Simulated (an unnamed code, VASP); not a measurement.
# TlGa in two plane-wave programs, part 2 of 2

One calculation is typed for both programs; each brings its own data sets. How far apart do they land? The cell is generated by rule, not measured, and may not be a known phase. The cell is taken from a series of runs on this material, whose earlier steps may have relaxed, scaled, displaced or heated it; both programs get it as it stands.

VASP 6.6.1 and the unnamed code.

So far: Starting point; the unnamed code: zone-centre phonons, PBE.

## 3. VASP: zone-centre phonons, PBE

Level of this step: PBE; plane waves and PAW (Tl_d, Ga_d); invented cell (VASP).

The same cell, functional, mesh and smearing now go to VASP, with its own data sets.

Lines of VASP's logs that name or quote its potential files are left out.

INCAR

```
SYSTEM = TlGa
PREC = Accurate
ENCUT = 500
EDIFF = 1E-08
NELM = 120
ISMEAR = 1
SIGMA = 0.15
LREAL = .FALSE.
ALGO = Normal
GGA = PE
NBANDS = 19
LORBIT = 11
LWAVE = .FALSE.
LCHARG = .FALSE.
ISIF = 2
IBRION = 8
LASPH = .TRUE.
GGA_COMPAT = .FALSE.
KPAR = 2
```

POSCAR

```
TlGa
1.0
    0.0000000000      3.0250268527      3.0250268527
    3.0250268527      0.0000000000      3.0250268527
    3.0250268527      3.0250268527      0.0000000000
Tl Ga
1 1
Direct
    0.0000000000      0.0000000000      0.0000000000
    0.5000000000      0.5000000000      0.5000000000
```

KPOINTS

```
Automatic mesh
0
Gamma
12 12 12
0 0 0
```

PAW data sets: Tl_d and Ga_d (PBE family, release 64).

Started as:

```bash
$ mpirun -np 2 vasp_std
```

Numbers of over 12 decimals in the logs are rounded to 6 here.

What it wrote:

```text
[banner, memory and clock lines left out]
running    2 mpi-ranks, on    1 nodes
 distrk:  each k-point on    1 cores,    2 groups
 distr:  one band on    1 cores,    1 groups

 POSCAR found type information on POSCAR TlGa
 POSCAR found :  2 types and       2 ions
 LDA part: xc-table for (Slater+PW92), standard interpolation
 POSCAR, INCAR and KPOINTS ok, starting setup
 FFT: planning ... GRIDC
 FFT: planning ... GRID_SOFT
 FFT: planning ... GRID
 WAVECAR not read
 entering main loop
       N       E                     dE             d eps       ncg     rms          rms(c)
DAV:   1     0.164979430495E+03    0.16498E+03   -0.12994E+04  2788   0.182E+03
DAV:   2     0.610661975897E+01   -0.15887E+03   -0.15456E+03  2772   0.406E+02
DAV:   3    -0.459847967120E+01   -0.10705E+02   -0.10641E+02  3093   0.898E+01
DAV:   4    -0.478651699867E+01   -0.18804E+00   -0.18790E+00  3116   0.120E+01
DAV:   5    -0.479094652415E+01   -0.44295E-02   -0.44293E-02  3059   0.182E+00    0.252E+00
DAV:   6    -0.475085931944E+01    0.40087E-01   -0.86978E-02  3105   0.278E+00    0.178E+00
DAV:   7    -0.474618489469E+01    0.46744E-02   -0.27482E-02  3007   0.142E+00    0.771E-01
DAV:   8    -0.474602508441E+01    0.15981E-03   -0.20919E-03  2975   0.428E-01    0.839E-02
DAV:   9    -0.474601735600E+01    0.77284E-05   -0.59604E-05  3411   0.772E-02    0.140E-02
DAV:  10    -0.474602734726E+01   -0.99913E-05   -0.12203E-05  3009   0.236E-02    0.711E-03
DAV:  11    -0.474602695130E+01    0.39597E-06   -0.24984E-07  3481   0.399E-03    0.866E-04
DAV:  12    -0.474602694804E+01    0.32574E-08   -0.52814E-08  2545   0.140E-03
   1 F= -.47460269E+01 E0= -.47458616E+01  d E =-.496131E-03
 Linear response reoptimize wavefunctions to high precision
DAV:   1    -0.474602695258E+01   -0.45420E-08   -0.36166E-09  2436   0.698E-04
DAV:   2    -0.474602695262E+01   -0.32287E-10   -0.25107E-10  1625   0.151E-04
 Linear response DOF=           2
 Linear response progress:
  Degree of freedom:   1/  2
       N       E                     dE             d eps       ncg     rms          rms(c)
RMM:   1    -0.337318378363E+00   -0.33732E+00   -0.23276E-01 10815   0.315E+00
RMM:   2    -0.337797702132E+00   -0.47932E-03   -0.93630E-03 10961   0.626E-01    0.442E-02
RMM:   3    -0.337701881733E+00    0.95820E-04   -0.12775E-03 12065   0.227E-01    0.172E-02
RMM:   4    -0.337515913320E+00    0.18597E-03   -0.20367E-04 11936   0.944E-02    0.667E-03
RMM:   5    -0.337478223157E+00    0.37690E-04   -0.37918E-05 12047   0.427E-02    0.301E-03
RMM:   6    -0.337512129244E+00   -0.33906E-04   -0.50922E-06 11747   0.162E-02    0.101E-03
RMM:   7    -0.337514878445E+00   -0.27492E-05   -0.96528E-07 11922   0.670E-03    0.374E-04
RMM:   8    -0.337513365869E+00    0.15126E-05   -0.23073E-07 12023   0.291E-03    0.120E-04
RMM:   9    -0.337513427264E+00   -0.61395E-07   -0.71864E-08 11884   0.125E-03    0.716E-05
RMM:  10    -0.337514102000E+00   -0.67474E-06   -0.48106E-08 11833   0.567E-04    0.132E-05
RMM:  11    -0.337513856160E+00    0.24584E-06   -0.41207E-08 11847   0.275E-04    0.107E-05
RMM:  12    -0.337513923662E+00   -0.67502E-07   -0.36571E-08 12213   0.142E-04    0.392E-06
RMM:  13    -0.337513970611E+00   -0.46949E-07   -0.18405E-08 11754   0.815E-05    0.432E-07
RMM:  14    -0.337513966564E+00    0.40477E-08   -0.91482E-09  9986   0.558E-05    0.135E-06
 first order change of Fermi-energy  -0.26486E-03
 force on displaced ion       1 direction 1 :  -1.752   0.000   0.000
 Linear response progress:
  Degree of freedom:   2/  2
       N       E                     dE             d eps       ncg     rms          rms(c)
RMM:   1    -0.164108023492E+00   -0.16411E+00    0.29644E-02  8859   0.517E+00
RMM:   2    -0.164480913855E+00   -0.37289E-03   -0.15591E-02 10563   0.753E-01    0.295E-02
RMM:   3    -0.164590771361E+00   -0.10986E-03   -0.19129E-03 11035   0.239E-01    0.180E-02
RMM:   4    -0.164538908904E+00    0.51862E-04   -0.23631E-04 11456   0.834E-02    0.425E-03
RMM:   5    -0.164544795836E+00   -0.58869E-05   -0.33373E-05 11820   0.300E-02    0.198E-03
RMM:   6    -0.164554755948E+00   -0.99601E-05   -0.54850E-06 11674   0.115E-02    0.342E-04
RMM:   7    -0.164555862028E+00   -0.11061E-05   -0.13547E-06 11480   0.434E-03    0.180E-04
RMM:   8    -0.164556980475E+00   -0.11184E-05   -0.29759E-07 11626   0.181E-03    0.746E-05
RMM:   9    -0.164556748623E+00    0.23185E-06   -0.12266E-07 11883   0.778E-04    0.192E-05
RMM:  10    -0.164556621471E+00    0.12715E-06   -0.14062E-07 11428   0.361E-04    0.756E-06
RMM:  11    -0.164556675968E+00   -0.54497E-07   -0.10170E-07 11765   0.179E-04    0.378E-06
RMM:  12    -0.164556731282E+00   -0.55314E-07   -0.62409E-08 11906   0.968E-05    0.139E-06
RMM:  13    -0.164556741009E+00   -0.97267E-08   -0.92632E-08 11908   0.577E-05    0.110E-06
 first order change of Fermi-energy   0.27171E-03
 force on displaced ion       2 direction 1 :  -1.675   0.000   0.000
 Linear response finished
```

From OUTCAR (step 3):

```text
ion  position               nearest neighbor table
   1  0.000  0.000  0.000-   2 3.03   2 3.03   2 3.03   2 3.03   2 3.03   2 3.03
   2  0.500  0.500  0.500-   1 3.03   1 3.03   1 3.03   1 3.03   1 3.03   1 3.03

  LATTYP: Found a face centered cubic cell.
 ALAT       =     6.0500537054

 Subroutine GETGRP returns: Found 48 space group operations
 (whereof 48 operations were pure point group operations)

The static configuration has the point symmetry O_h .

 Found     72 irreducible k-points:

   k-points           NKPTS =     72   k-points in BZ     NKDIM =     72   number of bands    NBANDS=     19

   dimension x,y,z NGX =    32 NGY =   32 NGZ =   32
   dimension x,y,z NGXF=    64 NGYF=   64 NGZF=   64

   ENCUT  =  500.0 eV  36.75 Ry    6.06 a.u.   7.80  7.80  7.80*2*pi/ulx,y,z

   NELECT =      26.0000    total number of electrons

 k-points in reciprocal lattice and weights: Automatic mesh
   0.00000000  0.00000000  0.00000000       0.001
   0.08333333  0.00000000  0.00000000       0.005
   0.16666667  0.00000000  0.00000000       0.005
   0.25000000  0.00000000  0.00000000       0.005
   0.33333333  0.00000000  0.00000000       0.005
   0.41666667  0.00000000  0.00000000       0.005
   0.50000000  0.00000000  0.00000000       0.002
   0.08333333  0.08333333  0.00000000       0.003
   0.16666667  0.08333333  0.00000000       0.014
[...]
-0.33333333  0.50000000  0.16666667       0.007
  -0.25000000  0.50000000  0.25000000       0.003

 average (electrostatic) potential at core
       1 -84.9355       2 -65.8431

  Total       -0.2252632     -0.2252632     -0.2252632      0.0000000      0.0000000     -0.0000000
  in kB       -6.5190333     -6.5190333     -6.5190333      0.0000000      0.0000000     -0.0000000
  external PRESSURE =      -6.5190333 kB  Pullay stress =       0.0000000 kB

  energy-cutoff  :      500.00
  volume of cell :       55.36
      direct lattice vectors                 reciprocal lattice vectors
     0.000000000  3.025026853  3.025026853    -0.165287789  0.165287789  0.165287789
     3.025026853  0.000000000  3.025026853     0.165287789 -0.165287789  0.165287789
     3.025026853  3.025026853  0.000000000     0.165287789  0.165287789 -0.165287789

 POSITION                                       TOTAL-FORCE (eV/Angst)
 -----------------------------------------------------------------------------------
      0.00000      0.00000      0.00000         0.000000      0.000000      0.000000
      3.02503      3.02503      3.02503        -0.000000     -0.000000     -0.000000
 -----------------------------------------------------------------------------------
    total drift:                                0.000000     -0.000000      0.000000

 Eigenvectors and eigenvalues of the dynamical matrix
 ----------------------------------------------------

   1 f  =    2.822473 THz    17.734122 2PiTHz   94.147571 cm-1    11.672806 meV
             X         Y         Z           dx          dy          dz
      0.000000  0.000000  0.000000     0.041620    0.013096   -0.510964
      3.025027  3.025027  3.025027    -0.069674   -0.021923    0.855381

   2 f  =    2.822473 THz    17.734122 2PiTHz   94.147571 cm-1    11.672806 meV
             X         Y         Z           dx          dy          dz
      0.000000  0.000000  0.000000    -0.369442    0.355049   -0.020993
      3.025027  3.025027  3.025027     0.618466   -0.594371    0.035143

   3 f  =    2.822473 THz    17.734122 2PiTHz   94.147571 cm-1    11.672806 meV
             X         Y         Z           dx          dy          dz
      0.000000  0.000000  0.000000     0.353225    0.369806    0.038249
      3.025027  3.025027  3.025027    -0.591318   -0.619076   -0.064031

   4 f/i=    0.027781 THz     0.174556 2PiTHz    0.926688 cm-1     0.114895 meV
             X         Y         Z           dx          dy          dz
      0.000000  0.000000  0.000000     0.010631    0.039944    0.857498
      3.025027  3.025027  3.025027     0.006351    0.023861    0.512229

   5 f/i=    0.027781 THz     0.174556 2PiTHz    0.926688 cm-1     0.114895 meV
             X         Y         Z           dx          dy          dz
      0.000000  0.000000  0.000000     0.725290    0.458308   -0.030341
      3.025027  3.025027  3.025027     0.433254    0.273771   -0.018124

   6 f/i=    0.027781 THz     0.174556 2PiTHz    0.926688 cm-1     0.114895 meV
             X         Y         Z           dx          dy          dz
      0.000000  0.000000  0.000000    -0.459188    0.724825   -0.028071
      3.025027  3.025027  3.025027    -0.274297    0.432976   -0.016768

 ELASTIC MODULI CONTR FROM IONIC RELAXATION (kBar)
 Direction    XX          YY          ZZ          XY          YZ          ZX
 --------------------------------------------------------------------------------
 XX           0.0000      0.0000      0.0000      0.0000      0.0000      0.0000
 YY           0.0000      0.0000      0.0000      0.0000      0.0000      0.0000
 ZZ           0.0000      0.0000      0.0000      0.0000      0.0000      0.0000
 XY           0.0000      0.0000      0.0000      0.0000      0.0000      0.0000
 YZ           0.0000      0.0000      0.0000      0.0000      0.0000      0.0000
 ZX           0.0000      0.0000      0.0000      0.0000      0.0000      0.0000
 --------------------------------------------------------------------------------
```

## 4. Side by side

Known differences besides the potentials themselves: VASP's run holds the zone centre alone; the cutoff is 420 eV in the unnamed code and 500 eV in VASP. Total energies have different zeros and are not compared.

Compared:

```tsv
quantity	unnamed code	VASP	difference
optical mode 1 to 3 (cm⁻¹)	94.5	94.1	+0.42 %
```

Modes are paired by rising frequency, not by their patterns, so a pair may set unlike modes beside each other; they are those without the splitting of longitudinal modes.

## 5. Outcome

```yaml
r_m_s_difference_of_the_optical_zone_centre_modes_each_program_s_sorted_by_frequency_zone_centre_phonons_pbe: 0.39 cm⁻¹
```

The r.m.s. difference of the optical zone-centre modes, each program's sorted by frequency is 0.39 cm⁻¹ (zone-centre phonons, PBE). Such differences can come from data sets, numerical settings and the points named under the comparisons, not from the functional's error against experiment.

[Lines on the potential files, build, host, timing and source positions are cut from VASP's logs without a mark.]

[Logs are printed without paths, hosts, clocks, repeated set-up lines and the standing remarks that a program may print on its own settings, such as how far it seeks lower states.]

[Hosts, paths, dates, database ids (printed as entryN), source tags and the programs' standing remarks are cut or masked in the printed files.]

[VASP runs that did not converge can be left out without a line of their own.]
